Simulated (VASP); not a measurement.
Wanted: the native input for a VASP 6.6.1 run.

```yaml
Task: relaxation of cell and atoms
Functional: PBE
Potentials_or_basis: VASP PAW PBE potentials, release 64 (Mg, Ti_sv, N)
Cutoff: 520 eV
k_mesh: 5 × 5 × 3
Occupations: gaussian, width 0.15 eV
Spin: no spin polarisation
Further_INCAR_settings: PREC = Normal; ALGO = Fast; EDIFF = 0.0001; IBRION = 2; EDIFFG = -0.08; NSW = 24; ISIF = 3
```

The structure of MgTi2N2 lies in POSCAR:

```
MgTi2N2
1.0
    3.4253676200      0.0000000000      0.0000000000
   -1.7126838100      2.9664553800      0.0000000000
    0.0000000000      0.0000000000      6.0923326200
Mg Ti N
1 2 2
Direct
    0.0000000000      0.0000000000      0.0000000000
    0.6666666700      0.3333333300      0.2958418700
    0.3333333300      0.6666666700      0.7041581300
    0.3333333300      0.6666666700      0.3656709200
    0.6666666700      0.3333333300      0.6343290800
```

The cell was built by a generator and needn't be a form met in nature.

The input as run:

INCAR

```
SYSTEM = MgTi2N2
PREC = Normal
ENCUT = 520
EDIFF = 1E-4
ISMEAR = 0
SIGMA = 0.15
LREAL = .FALSE.
LASPH = .TRUE.
NELM = 60
ALGO = Fast
ISIF = 3
LWAVE = .FALSE.
LCHARG = .FALSE.
GGA = PE
IBRION = 2
NSW = 24
EDIFFG = -0.08
```

KPOINTS

```
Automatic mesh
0
G
  5 5 3
  0 0 0
```

Potentials or basis: VASP PAW PBE potentials, release 64 (Mg, Ti_sv, N).

Launch:

```bash
$ cat potpaw_PBE.64/Mg/POTCAR potpaw_PBE.64/Ti_sv/POTCAR potpaw_PBE.64/N/POTCAR > POTCAR
$ mpirun -np 1 vasp_std > vasp.out
```

Results of the run:

The relaxed volume is 14.56 Å³/atom. The relaxed cell is a = 3.412 Å, b = 3.412 Å, c = 7.222 Å, α = 90.00°, β = 90.00°, γ = 120.00°. The space group after relaxing (to 0.05 Å) is P-3m1 (No. 164) and the energy gained by relaxing is 486.4 meV/atom. The ionic steps are 10, the pressure after relaxing is 0.1 GPa and the largest force after relaxing is 0.078 eV/Å. The band gap on the k mesh is none (metal or under the smearing width).

Caveat: the k mesh is coarse (spacing up to 0.42 Å⁻¹), so the values aren't converged; the volume moved by over 15 % at a fixed basis, so the end points are rough; the relaxation stopped at a loose force limit of 0.08 eV/Å, so its end isn't a converged minimum.

Wall time 100 s on 1 thread of Intel(R) Xeon(R) Platinum 8488C (Sapphire Rapids) (shared host), peak memory 0.15 GiB.
